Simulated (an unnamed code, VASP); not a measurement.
## Cross-check of AlGaP2 (ordered alloy, x = 0.5, built in the cubic cell of 8 atoms (invented)) between VASP and the unnamed code

Wanted: the spread between two codes on one cell, functional and k mesh. The cell is generated by rule, not measured, and may not be a known phase. The cell is taken from a series of runs on this material, whose earlier steps may have relaxed, scaled, displaced or heated it; both programs get it as it stands.

Program: the unnamed code. Level of theory: plane waves, with VASP 6.6.1 beside it; HSE06. Results are calculated unless marked as measured.

## 1. The structure

Symmetry: P-4m2, No. 115, tetragonal system. The conventional cell has a = 3.868 Å, b = 3.868 Å, c = 5.459 Å, α = 90.00°, β = 90.00°, γ = 90.00°. Nearest to Ga lie 4 P at 2.37 Å. Al has 4 P at 2.37 Å nearest. Nearest to P lie 2 Al at 2.37 Å and 2 Ga at 2.37 Å. Farther neighbours are not listed.

## 2. The unnamed code: single point, HSE06

The unnamed code runs on its PAW soft_1 files.

With cell and atoms fixed, the geometry can't cause a difference; cores, projectors, grids and the points listed under the comparison can.

The input, input.yaml:

```yaml
crystal:
  lattice:
    - [3.8683385451, 0.0, 0.0]
    - [0.0, 3.8683385451, 0.0]
    - [0.0, 0.0, 5.4585498919]
  atoms:
    - { symbol: Ga, position: [0.0, 0.0, 0.0] }
    - { symbol: Al, position: [0.5, 0.5, 0.5] }
    - { symbol: P, position: [0.0, 0.5, 0.7497924239] }
    - { symbol: P, position: [0.5, 0.0, 0.2502075761] }
kpoints:
  mp_grid: { grid: [4, 4, 4] }
hamiltonian:
  xc: hse06
  pseudopotentials: { kind: paw, paw: { folder: soft_1 } }
scf:
  occupations: { method: gaussian, width: 0.01 }
  n_extra_bands: 6
output:
  eigenvalues: true
  eigenstates:
    kpoints:
      - [-0.5, -0.5, 0.0]
      - [0.0, 0.0, 0.105892989]
      - [0.0, -0.5, -0.5]
      - [0.0, 0.0, 0.0]
      - [-0.481530044, -0.5, 0.0]
      - [-0.486939769, -0.486939769, 0.0]
      - [-0.489336366, -0.489336366, 0.015047281]
      - [-0.518469956, -0.5, 0.0]
      - [-0.513060231, -0.513060231, 0.0]
      - [-0.510663634, -0.510663634, -0.015047281]
```

On the command line:

```console
dft run input.yaml --threads 4 --pin off --max-ram 9216MiB --backend cpu --events-out ev --progress --plain --runs-dir out
```

Numbers of over 12 decimals in the logs are rounded to 6 here.

Log:

```text
scf.n_extra_bands = 6 over 13 filled bands (N_el = 26.0): the run solves 19 bands
Engine: dft, aarch64-unknown-linux-gnu
Pseudopotentials: kind: paw
Pseudopotential: Ga, paw, valence charge 13, recommended cutoff 420 eV (normal), soft_1/Ga.paw
Pseudopotential: Al, paw, valence charge 3, recommended cutoff 420 eV (normal), soft_1/Al.paw
Pseudopotential: P, paw, valence charge 5, recommended cutoff 420 eV (normal), soft_1/P.paw
Functional definition: HSE06
  parameter a = 0.25
  parameter omega = 0.11/bohr
  exchange = pbe_x - a*pbe_x_sr(omega) + a*exact_x_sr(omega)
  correlation = pbe_c
Crystal: 4 atoms, lattice volume = 81.682 Å³
Basis set: ecut = 420 eV, 1611 PW (Γ)
Bands: 19, of which v1, the nominal top of the filled ones, is band 13 counted from 1 (12 counted from 0)
Symmetry: 8 space group operations
Space group: P-4m2 (ITA 115), of the structure as read, at distance tolerance 4.3e-5 Å
k-points: 18 of 64 (time reversal used)
Non-local potential: Ga, projectors of the file, l = 0: 2, l = 1: 2, l = 2: 3, l = 3: 1
Non-local potential: Al, projectors of the file, l = 0: 2, l = 1: 2, l = 2: 1
Non-local potential: P, projectors of the file, l = 0: 2, l = 1: 2, l = 2: 1
PAW form: soft (Blöchl's): semilocal exchange-correlation on the pseudo side does not see the compensation charge
PAW frozen core: Ga, regenerated for the run's functional, and the local potential with it (the file was generated under x = pbe(κ = 0.804, μ = 0.219515), c = pbe(β = 0.066725))
PAW frozen core: Al, regenerated for the run's functional, and the local potential with it (the file was generated under x = pbe(κ = 0.804, μ = 0.219515), c = pbe(β = 0.066725))
PAW frozen core: P, regenerated for the run's functional, and the local potential with it (the file was generated under x = pbe(κ = 0.804, μ = 0.219515), c = pbe(β = 0.066725))
PAW one-centre angular grid: Ga, 590 points (default); XC on 64 Gauss nodes
PAW one-centre angular grid: Al, 110 points (default); XC on 64 Gauss nodes
PAW one-centre angular grid: P, 110 points (default); XC on 64 Gauss nodes
Initial density: superposition of atomic densities (chi_scale 0.1, normalization cell, long waves kept (reshape's long-wave potential 0.01 eV rms))
Initial wavefunctions: pseudopotential atomic-orbital guess
Functional: x = pbe(κ = 0.804, μ = 0.219515), c = pbe(β = 0.066725), warm-up for x = pbe(κ = 0.804, μ = 0.219515) + 0.25 (exact − pbe) at short range (hse, ω = 0.207870 Å⁻¹), c = pbe(β = 0.066725); HSE06 as pw.x's `hse` composes it (authors' and Libxc's form: `xc: wpbeh`)
SCF iter   1: F=—  HF=-5834.280723 eV  |F-HF|=—  |Δ(HF+E_count)|=         —  Δρ=4.69e-2  dr2=1.78e0  ethr=1.00e-1  ⟨swp⟩=5.1  Hψ=1132  notcnv=0
preconditioner: auto → none  [insulator: Δε(μ)=2.076 eV  Ē_g=13.071 eV  σ=0.010 eV  W_gap=1.00  n_scr=14 (ndim 8)  ℏωp=20.9 eV  f_vac=0.000  D(μ)=0.00/eV (n_scr^D=0)]
SCF iter   2: F=—  HF=-5833.925545 eV  |F-HF|=—  |Δ(HF+E_count)|=   3.55e-1  Δρ=2.13e-2  dr2=2.22e-1  ethr=6.83e-3  ⟨swp⟩=3.7  Hψ=890  notcnv=0  defer=6
SCF iter   3: F=—  HF=-5833.905695 eV  |F-HF|=—  |Δ(HF+E_count)|=   1.99e-2  Δρ=6.05e-3  dr2=2.69e-2  ethr=8.54e-4  ⟨swp⟩=3.7  Hψ=795  notcnv=0  defer=6
SCF iter   4: F=—  HF=-5833.902069 eV  |F-HF|=—  |Δ(HF+E_count)|=   3.63e-3  Δρ=1.90e-3  dr2=5.76e-3  ethr=1.04e-4  ⟨swp⟩=5.7  Hψ=1092  notcnv=0  defer=9
iter 5 solved again at ethr=1.14e-6 eV; its pass at ethr=2.21e-5 eV (dr2=2.96e-4 eV) is discarded
SCF iter   5: F=—  HF=-5833.900088 eV  |F-HF|=—  |Δ(HF+E_count)|=   1.98e-3  Δρ=5.11e-4  dr2=2.95e-4  ethr=1.14e-6  ⟨swp⟩=2.5  Hψ=1662  notcnv=0  defer=7
SCF iter   6: F=-5833.900062 eV  HF=-5833.900049 eV  |F-HF|=1.30e-5  |Δ(HF+E_count)|=   3.92e-5  Δρ=2.36e-4  dr2=2.95e-5  ethr=1.13e-6  ⟨swp⟩=3.3  Hψ=746  notcnv=0  defer=8
SCF 1 stopped early in 6 iterations: F = -5833.900062 eV  dr2 = 2.95e-5
  greatest PAW one-centre occupation: 0.994 electrons in one spin orbital (limit 2), on the Ga atom at site 0 (counted from 0), in its partial waves of l = 2
Initial density: handed on by an earlier stage of this run
Initial wavefunctions: those handed on with the density
Functional: x = pbe(κ = 0.804, μ = 0.219515) + 0.25 (exact − pbe) at short range (hse, ω = 0.207870 Å⁻¹), c = pbe(β = 0.066725); HSE06 as pw.x's `hse` composes it (authors' and Libxc's form: `xc: wpbeh`)
Exchange kernel: α = 0.2500, screened, ω = 0.2079 Å⁻¹, Wigner–Seitz truncation, v(0) = 1036.3615 eV·Å³, q-mesh 4×4×4, nearest image of the exchange supercell L = 15.47 Å, pair-density grid 18×18×24, without the augmentation charges, whose exchange is taken in its separable form by FFT convolution over the k-point mesh (sized by the pseudopotential files, 25×25×40 at the most), smooth part of the exact exchange by density-matrix convolution
Frozen-core exchange: fock
SCF iter   1: F=—  HF=-5835.994292 eV  |F-HF|=—  |Δ(HF+E_count)|=         —  Δρ=1.02e-2  dr2=3.54e-2  ethr=1.14e-6  ⟨swp⟩=8.4  Hψ=1958  notcnv=0
preconditioner: auto → none  [insulator: Δε(μ)=2.267 eV  Ē_g=15.347 eV  σ=0.010 eV  W_gap=1.00  n_scr=14 (ndim 8)  ℏωp=20.9 eV  f_vac=0.000  D(μ)=0.00/eV (n_scr^D=0)]
SCF iter   2: F=—  HF=-5835.978776 eV  |F-HF|=—  |Δ(HF+E_count)|=   1.55e-2  Δρ=1.59e-3  dr2=3.15e-3  ethr=1.14e-6  ⟨swp⟩=5.1  Hψ=1449  notcnv=0  defer=2
SCF iter   3: F=—  HF=-5835.987822 eV  |F-HF|=—  |Δ(HF+E_count)|=   9.05e-3  Δρ=1.95e-3  dr2=1.29e-3  ethr=1.14e-6  ⟨swp⟩=4.8  Hψ=1332  notcnv=0  defer=1
SCF iter   4: F=—  HF=-5835.987598 eV  |F-HF|=—  |Δ(HF+E_count)|=   2.24e-4  Δρ=6.33e-4  dr2=2.01e-4  ethr=1.14e-6  ⟨swp⟩=3.0  Hψ=753  notcnv=0
SCF iter   5: F=—  HF=-5835.987593 eV  |F-HF|=—  |Δ(HF+E_count)|=   5.11e-6  Δρ=7.38e-5  dr2=2.24e-5  ethr=4.79e-7  ⟨swp⟩=2.6  Hψ=601  notcnv=0
SCF iter   6: F=—  HF=-5835.987835 eV  |F-HF|=—  |Δ(HF+E_count)|=   2.42e-4  Δρ=1.46e-4  dr2=1.33e-5  ethr=1.29e-8  ⟨swp⟩=5.1  Hψ=1219  notcnv=0
SCF iter   7: F=-5835.987827 eV  HF=-5835.987828 eV  |F-HF|=1.07e-6  |Δ(HF+E_count)|=   6.68e-6  Δρ=2.13e-5  dr2=1.42e-6  ethr=1.29e-8  ⟨swp⟩=4.0  Hψ=930  notcnv=0
SCF 2 stopped early in 7 iterations: F = -5835.987827 eV  dr2 = 1.42e-6
hybrid outer 1: dexx = +1.087e-2 eV, tail = 3.52e-5 eV
Exchange kernel: α = 0.2500, screened, ω = 0.2079 Å⁻¹, Wigner–Seitz truncation, v(0) = 1036.3615 eV·Å³, q-mesh 4×4×4, nearest image of the exchange supercell L = 15.47 Å, pair-density grid 18×18×24, without the augmentation charges, whose exchange is taken in its separable form by FFT convolution over the k-point mesh (sized by the pseudopotential files, 25×25×40 at the most), smooth part of the exact exchange by density-matrix convolution
Frozen-core exchange: fock
SCF iter   1: F=—  HF=-5835.987573 eV  |F-HF|=—  |Δ(HF+E_count)|=         —  Δρ=3.29e-5  dr2=2.20e-6  ethr=6.76e-7  ⟨swp⟩=4.6  Hψ=845  notcnv=0
preconditioner: auto → none  [insulator: Δε(μ)=2.297 eV  Ē_g=15.212 eV  σ=0.010 eV  W_gap=1.00  n_scr=14 (ndim 8)  ℏωp=20.9 eV  f_vac=0.000  D(μ)=0.00/eV (n_scr^D=0)]
iter 2 solved again at ethr=2.81e-10 eV; its pass at ethr=7.02e-9 eV (dr2=7.30e-8 eV) is discarded
SCF iter   2: F=—  HF=-5835.987573 eV  |F-HF|=—  |Δ(HF+E_count)|=   3.46e-7  Δρ=1.08e-5  dr2=2.04e-7  ethr=2.81e-10  ⟨swp⟩=3.6  Hψ=1492  notcnv=0  defer=1
SCF iter   3: F=-5835.987574 eV  HF=-5835.987574 eV  |F-HF|=6.11e-8  |Δ(HF+E_count)|=   9.54e-7  Δρ=7.69e-6  dr2=8.89e-8  ethr=2.72e-10  ⟨swp⟩=4.5  Hψ=984  notcnv=0  defer=3
SCF 3 converged in 3 iterations: F = -5835.987574 eV  dr2 = 8.89e-8
hybrid outer 2: dexx = +9.950e-7 eV, tail = 2.04e-7 eV, Δε = 2.07e-3 eV (about 1.83e-4 eV left of the loop's levels)
NSCF: frozen V_eff on 10 k-points
hybrid SCF converged: 2 outer / 10 inner (+6 warm-up), last move |dexx| = 9.95e-7 eV, tail = 2.04e-7 eV
Stability not checked: this state was not tested for a lower state beside it, because the functional holds exact exchange (a hybrid, or Hartree-Fock), whose exchange loop this test does not read (fock_operator; see scf.lower_state_search)
Free energy (F): -5835.987574 eV
Frozen-core exchange: fock
Harris-Foulkes:  -5835.987574 eV  (|F-HF|=6.11e-8)
Internal energy: -5835.987574 eV  (E = F + TS)
E sigma→0 (E₀):  -5835.987574 eV
Fermi energy:    6.667430 eV
--- Per-component energies (eV) ---
  E_band       = -107.907023
  E_kinetic    = 272.287740
  E_local      = -2060.996082  (includes V_loc(G=0)·N_el)
  E_nonlocal   = -18.083497
  E_hartree    = 1193.403525
  E_xc         = -200.255066
  E_vxc        = -168.398447  (∫ρ·V_xc dr)
  E_exx        = -68.138687  (= α·E_x^exact, valence–valence)
  E_paw        = -3561.263494  (= ΣΔE_a)
  E_vpaw       = -383.238417  (= ΣTr[D̂ρ^β])
  E_aug_tail   = -0.000205  (compensation charges beyond the density's cutoff)
  E_ewald      = -1392.857906
  E_core_change = -0.083902  (= ΣΔE_core)
  E_smearing   = -0.000000  (= −TS)
  E_closure    = -0.000000  (closes the sum)
  Σ components = -5835.987574   (vs F -5835.987574, Δ=0.00e0)
--- Band table (eV; the first three rows and the last of 18) ---
  k-point 0: bands = [... 9 lower, 2.9079, 5.5045, 5.5187, 5.5187, 7.8732, 8.2000, 9.2482, 10.6578, ... 2 higher]
  k-point 1: bands = [... 9 lower, 3.1667, 4.2056, 4.9372, 4.9372, 8.0151, 8.9529, 9.9535, 10.3691, ... 2 higher]
  k-point 2: bands = [... 9 lower, 3.7736, 3.7736, 4.0650, 4.0650, 8.6345, 8.9785, 10.3322, 10.3471, ... 2 higher]
  k-point 17: bands = [... 9 lower, 1.7998, 1.9694, 2.1934, 2.1934, 10.8427, 10.8427, 11.7688, 12.2990, ... 2 higher]
```

It took 36 s on 4 threads of Arm Neoverse V1, shared host; peak memory 1.6 GiB.

Reading the cycles: dr2 is the Hartree energy of the density residual (eV), the measure of convergence; HF is the Harris–Foulkes estimate of the energy, which meets the free energy F at convergence.

(Part 1 of 2 ends here.)

[Lines on the potential files, build, host, timing and source positions are cut from VASP's logs without a mark.]

[Logs are printed without paths, hosts, clocks, repeated set-up lines and the standing remarks that a program may print on its own settings, such as how far it seeks lower states.]

[Hosts, paths, dates, database ids (printed as entryN), source tags and the programs' standing remarks are cut or masked in the printed files.]

[VASP runs that did not converge can be left out without a line of their own.]
